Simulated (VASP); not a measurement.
# LuAg3 (P1) in VASP: single point with PBE

Aim: the single point of LuAg3 with PBE.

Program: VASP 6.6.1. These are calculated values, not measurements. Logs are shortened: lines on timing, memory, paths and dates and some standing lists are left out, and cuts for length are marked.

## (1) The cell of the first run

The typed cell holds 4 atoms: a = 4.226 Å, b = 4.226 Å, c = 4.226 Å, α = 90.00°, β = 90.00°, γ = 90.00°.

## (2) Single point, PBE

Input file INCAR:

```
SYSTEM = LuAg3
PREC = Accurate
ENCUT = 520
EDIFF = 1E-6
ISMEAR = -1
SIGMA = 0.05
LREAL = .False.
LASPH = .True.
NELM = 120
ALGO = Normal
ISIF = 2
LWAVE = .False.
LCHARG = .True.
GGA = PE
LELF = .True.
LVHAR = .True.
NBANDS = 37
GGA_COMPAT = .False.
```

Input file KPOINTS:

```
Automatic mesh
0
Gamma
  4 4 4
  0 0 0
```

Input file POSCAR:

```
LuAg3
1.0
    4.2264020000      0.0000000000      0.0000000000
    0.0000000000      4.2264020000      0.0000000000
    0.0000000000      0.0000000000      4.2264020000
Lu Ag
1 3
Direct
   -0.0020464215      0.0084842852     -0.0017203759
    0.0041659549      0.4939104231      0.5111889498
    0.4937627798     -0.0009878379      0.4953196596
    0.5053906372      0.4933153543     -0.0037180562
```

Potentials or basis: VASP PAW PBE potentials, release 64 (Lu, Ag).

On the command line:

```bash
> cat potpaw_PBE.64/Lu/POTCAR potpaw_PBE.64/Ag/POTCAR > POTCAR
> mpirun -np 1 vasp_std > vasp.out
```

OUTCAR:

```text
SYSTEM = LuAg3
   PREC = Accurate
   ENCUT = 520
   EDIFF = 1E-6
   ISMEAR = -1
   LREAL = .False.
   LASPH = .True.
   NELM = 120
   ISIF = 2
   GGA = PE

 ion  position               nearest neighbor table
   1  0.998  0.008  0.998-   2 2.91   4 2.92   4 2.97   3 2.97   2 2.98   3 2.99   3 2.99   2 2.99
                             3 3.01   4 3.01   4 3.06   2 3.07
   2  0.004  0.494  0.511-   1 2.91   4 2.94   3 2.94   4 2.95   3 2.97   1 2.98   1 2.99   3 3.01
                             4 3.03   3 3.04   4 3.04   1 3.07
   3  0.494  0.999  0.495-   2 2.94   1 2.97   4 2.97   2 2.97   4 2.97   1 2.99   1 2.99   4 3.00
                             2 3.01   4 3.01   1 3.01   2 3.04
   4  0.505  0.493  0.996-   1 2.92   2 2.94   2 2.95   1 2.97   3 2.97   3 2.97   3 3.00   3 3.01
                             1 3.01   2 3.03   2 3.04   1 3.06

  LATTYP: Found a simple cubic cell.
 ALAT       =     4.2264020000

  Lattice vectors:

 A1 = (   4.2264020000,   0.0000000000,   0.0000000000)
 A2 = (   0.0000000000,   4.2264020000,   0.0000000000)
 A3 = (   0.0000000000,   0.0000000000,   4.2264020000)

Analysis of symmetry for initial positions (statically):
=====================================================================
 Subroutine PRICEL returns:
 Original cell was already a primitive cell.

 Routine SETGRP: Setting up the symmetry group for a
 simple cubic supercell.

 Subroutine GETGRP returns: Found  1 space group operations
 (whereof  1 operations were pure point group operations)
 out of a pool of 48 trial point group operations.

The static configuration has the point symmetry C_1 .

Analysis of symmetry for dynamics (positions and initial velocities):
=====================================================================
 Subroutine PRICEL returns:
 Original cell was already a primitive cell.

 Routine SETGRP: Setting up the symmetry group for a
 simple cubic supercell.

 Subroutine GETGRP returns: Found  1 space group operations
 (whereof  1 operations were pure point group operations)
 out of a pool of 48 trial point group operations.

The dynamic configuration has the point symmetry C_1 .

 Subroutine INISYM returns: Found  1 space group operations
 (whereof  1 operations are pure point group operations),
 and found     1 'primitive' translations

----------------------------------------------------------------------------------------

                                     Primitive cell

  volume of cell :      75.4940

  direct lattice vectors                    reciprocal lattice vectors
     4.226402000  0.000000000  0.000000000     0.236607876  0.000000000  0.000000000
     0.000000000  4.226402000  0.000000000     0.000000000  0.236607876  0.000000000
     0.000000000  0.000000000  4.226402000     0.000000000  0.000000000  0.236607876

  length of vectors
     4.226402000  4.226402000  4.226402000     0.236607876  0.236607876  0.236607876

  position of ions in fractional coordinates (direct lattice)
     0.997953579  0.008484285  0.998279624
     0.004165955  0.493910423  0.511188950
     0.493762780  0.999012162  0.495319660
     0.505390637  0.493315354  0.996281944

  ion indices of the primitive-cell ions
   primitive index   ion index
                 1           1
                 2           2
                 3           3
                 4           4

----------------------------------------------------------------------------------------

 KPOINTS: Automatic mesh

Automatic generation of k-mesh.
 Grid dimensions read from file:
 generate k-points for:    4    4    4

 Generating k-lattice:

  Cartesian coordinates                     Fractional coordinates (reciprocal lattice)
     0.059151969  0.000000000  0.000000000     0.250000000  0.000000000  0.000000000
     0.000000000  0.059151969  0.000000000     0.000000000  0.250000000  0.000000000
     0.000000000  0.000000000  0.059151969     0.000000000  0.000000000  0.250000000

  Length of vectors
     0.059151969  0.059151969  0.059151969

  Shift w.r.t. Gamma in fractional coordinates (k-lattice)
     0.000000000  0.000000000  0.000000000

 Subroutine IBZKPT returns following result:
 ===========================================

 Found     36 irreducible k-points:

 Following reciprocal coordinates:
            Coordinates               Weight
  0.000000  0.000000  0.000000      1.000000
  0.250000  0.000000  0.000000      2.000000
  0.000000  0.250000  0.000000      2.000000
  0.000000  0.000000  0.250000      2.000000
  0.500000  0.000000  0.000000      1.000000
  0.000000  0.500000  0.000000      1.000000
[... 16 lines left out ...]
  0.250000  0.250000  0.250000      2.000000
 -0.250000  0.250000  0.250000      2.000000
 [... further k-points ...]
   k-points           NKPTS =     36   k-points in BZ     NKDIM =     36   number of bands    NBANDS=     37
   number of dos      NEDOS =    301   number of ions     NIONS =      4
   total plane-waves  NPLWV =  32768
   dimension x,y,z NGX =    32 NGY =   32 NGZ =   32
   dimension x,y,z NGXF=    64 NGYF=   64 NGZF=   64
   ions per type =               1   3
   NGX,Y,Z   is equivalent  to a cutoff of  12.59, 12.59, 12.59 a.u.
   NGXF,Y,Z  is equivalent  to a cutoff of  25.17, 25.17, 25.17 a.u.
 SYSTEM =  LuAg3
   PREC   = accura    normal or accurate (medium, high low for compatibility)
   ISTART =      0    job   : 0-new  1-cont  2-samecut
   ICHARG =      2    charge: 1-file 2-atom 10-const
   ISPIN  =      1    spin polarized calculation?
   LNONCOLLINEAR =      F non collinear calculations
   LSORBIT =      F    spin-orbit coupling
   LASPH  =      T    aspherical Exc in radial PAW
   ENCUT  =  520.0 eV  38.22 Ry    6.18 a.u.   7.86  7.86  7.86*2*pi/ulx,y,z
   NELM   =    120;   NELMIN=  2; NELMDL= -5     # of ELM steps
   EDIFF  = 0.1E-05   stopping-criterion for ELM
   LREAL  =      F    real-space projection
   EDIFFG = 0.1E-04   stopping-criterion for IOM
   NSW    =      0    number of steps for IOM
   IBRION =     -1    ionic relax: 0-MD 1-quasi-New 2-CG
   NFREE  =      0    steps in history (QN), initial steepest desc. (CG)
   ISIF   =      2    stress and relaxation
   ISYM   =      2    0-nonsym 1-usesym 2-fastsym
   POTIM  = 0.5000    time-step for ionic-motion
   TEBEG  =    0.0;   TEEND  =   0.0 temperature during run
   PSTRESS=    0.0 pullay stress
   NELECT =      58.0000    total number of electrons
   NUPDOWN=      -1.0000    fix difference up-down
   EMIN   =  10.00;   EMAX   =-10.00  energy-range for DOS
   EFERMI =   0.00;   METHOD = LEGACY
   ISMEAR =    -1;   SIGMA  =   0.05  broadening in eV -4-tet -1-fermi 0-gaus
   EFERMI_NEDOS =   21; number of points for ismear=-14 and -15
   IALGO  =     38    algorithm
   IMIX   =      4    mixing-type and parameters
     AMIX     =   0.40;   BMIX     =  1.00
     AMIX_MAG =   1.60;   BMIX_MAG =  1.00
  volume/ion in A,a.u.               =      18.87       127.36
  Fermi-wavevector in a.u.,A,eV,Ry     =   1.499386  2.833428 30.588039  2.248157
  Thomas-Fermi vector in A             =   2.611022
   LORBIT       =      0    0 simple, 1 ext, 2 COOP (PROOUT), +10 PAW based schemes
   GGA     = PE    functional components
   LHFCALC =     F    Hartree Fock is set to
   AEXX    =    0.0000 exact exchange contribution
   IVDW    =     0    specifies the selected vdW correction
   LEPSILON=     F    determine dielectric tensor
   LRPA    =     F    only Hartree local field effects (RPA)
 non-spin polarized calculation
  energy-cutoff  :      520.00
  volume of cell :       75.49
 maximum number of plane-waves:      2048
   NGX = 15   NGY = 15   NGZ = 15

 number of electron      58.0000000 magnetization

 Free energy of the ion-electron system (eV)
  ---------------------------------------------------
  ext. energy  EPLUGINS =         0.00000000
  ---------------------------------------------------
  free energy    TOTEN  =       -13.04202929 eV

  energy without entropy =      -13.02880539  energy(sigma->0) =      -13.03541734

 E-fermi :   7.1908     XC(G=0): -12.0150

 val. band max:        7.0978469806   @ k =   0.5000   0.5000   0.5000
 cond. band min:       7.2687874922   @ k =   0.2500   0.2500   0.5000
 fundamental gap:      0.1709405116
 Fermi energy:         7.1908405965

 k-point     1 :       0.0000    0.0000    0.0000
  band No.  band energies     occupation
      1     -49.6810      2.00000
      2     -20.3553      2.00000
      3     -20.3537      2.00000
      4     -20.3525      2.00000
      5      -0.6929      2.00000
      6       0.6881      2.00000
[... 29 lines left out ...]
     36      14.3592      0.00000
     37      15.7709      0.00000

 k-point     2 :       0.2500    0.0000    0.0000
  band No.  band energies     occupation
      1     -49.6807      2.00000
      2     -20.3754      2.00000
      3     -20.3563      2.00000
      4     -20.3538      2.00000
      5      -0.0415      2.00000
      6       0.8708      2.00000
[... 29 lines left out ...]
     36      13.2937      0.00000
     37      14.9868      0.00000

 k-point     3 :       0.0000    0.2500    0.0000
  band No.  band energies     occupation
      1     -49.6807      2.00000
      2     -20.3759      2.00000
      3     -20.3548      2.00000
      4     -20.3548      2.00000
      5      -0.0421      2.00000
      6       0.8664      2.00000
[... 29 lines left out ...]
     36      13.2852      0.00000
     37      14.9902      0.00000

 k-point     4 :       0.0000    0.0000    0.2500
  band No.  band energies     occupation
      1     -49.6807      2.00000
      2     -20.3756      2.00000
      3     -20.3556      2.00000
      4     -20.3544      2.00000
      5      -0.0419      2.00000
      6       0.8695      2.00000
[... 29 lines left out ...]
     36      13.2899      0.00000
     37      14.9952      0.00000
[... 683 lines left out ...]
      1     -49.6799      2.00000
      2     -20.3893      2.00000
      3     -20.3891      2.00000
      4     -20.3581      2.00000
      5       1.3106      2.00000
      6       1.3165      2.00000
[... 29 lines left out ...]
     36      14.9509      0.00000
     37      15.0663      0.00000

 k-point    23 :       0.2500    0.2500    0.2500
  band No.  band energies     occupation
      1     -49.6802      2.00000
      2     -20.3763      2.00000
      3     -20.3717      2.00000
      4     -20.3700      2.00000
      5       0.7122      2.00000
      6       0.9813      2.00000
[... 29 lines left out ...]
     36      13.6279      0.00000
     37      14.5423      0.00000

 k-point    24 :      -0.2500    0.2500    0.2500
  band No.  band energies     occupation
      1     -49.6802      2.00000
      2     -20.3771      2.00000
      3     -20.3716      2.00000
      4     -20.3692      2.00000
      5       0.7125      2.00000
      6       0.9829      2.00000
[... 29 lines left out ...]
     36      13.6255      0.00000
     37      14.5037      0.00000

 [... further k-points ...]

------------------------ aborting loop because EDIFF is reached ----------------------------------------

  FORCE on cell =-STRESS in cart. coord.  units (eV):
  Direction    XX          YY          ZZ          XY          YZ          ZX
  --------------------------------------------------------------------------------------
  -------------------------------------------------------------------------------------
  Total        3.6458833      3.6316641      3.6302713     -0.0389824     -0.0535576     -0.0074279
  in kB       77.3750480     77.0732804     77.0437221     -0.8273062     -1.1366308     -0.1576393
  external PRESSURE =      77.1640169 kB  Pullay stress =       0.0000000 kB

 VOLUME and BASIS-vectors are now :
 -----------------------------------------------------------------------------
  energy-cutoff  :      520.00
  volume of cell :       75.49
      direct lattice vectors                 reciprocal lattice vectors
     4.226402000  0.000000000  0.000000000     0.236607876  0.000000000  0.000000000
     0.000000000  4.226402000  0.000000000     0.000000000  0.236607876  0.000000000
     0.000000000  0.000000000  4.226402000     0.000000000  0.000000000  0.236607876

 POSITION                                       TOTAL-FORCE (eV/Angst)
 -----------------------------------------------------------------------------------
      4.21775      0.03586      4.21913         0.030822     -0.415255      0.154916
      0.01761      2.08746      2.16049        -0.048832      0.255991     -0.290266
      2.08684      4.22223      2.09342         0.128822     -0.106826      0.037608
      2.13598      2.08495      4.21069        -0.110812      0.266090      0.097742
 -----------------------------------------------------------------------------------
    total drift:                               -0.000060     -0.000379     -0.000267

  FREE ENERGIE OF THE ION-ELECTRON SYSTEM (eV)
  ---------------------------------------------------
  free  energy   TOTEN  =       -13.0420292872 eV

  energy  without entropy=      -13.0288053881  energy(sigma->0) =      -13.03541734
```

Wall time 2.2 min (1 thread of Intel Xeon (Emerald Rapids), shared host); peak memory 0.24 GiB.

Results:

```yaml
Free_energy: -13.0420 eV
Pressure: 7.7 GPa
Largest_force: 0.444 eV/Å
Band_gap_on_the_k_mesh: zero (bands 29 and 30 overlap by 2.32 eV)
```

Forces on the atoms (eV/Å):
```
Lu   0.031 -0.415  0.155
Ag  -0.049  0.256 -0.290
Ag   0.129 -0.107  0.038
Ag  -0.111  0.266  0.098
```

Stress tensor (GPa, compression positive):
```
 7.74 -0.08 -0.02
-0.08  7.71 -0.11
-0.02 -0.11  7.70
```

Caveat: the k points lie up to 0.37 Å⁻¹ apart, too coarse for converged energies and pressures of a metal; spin-orbit coupling is left out, which moves the levels of the heavy elements.

The gap in the log of VASP goes by the Fermi energy; the results here count the filled bands.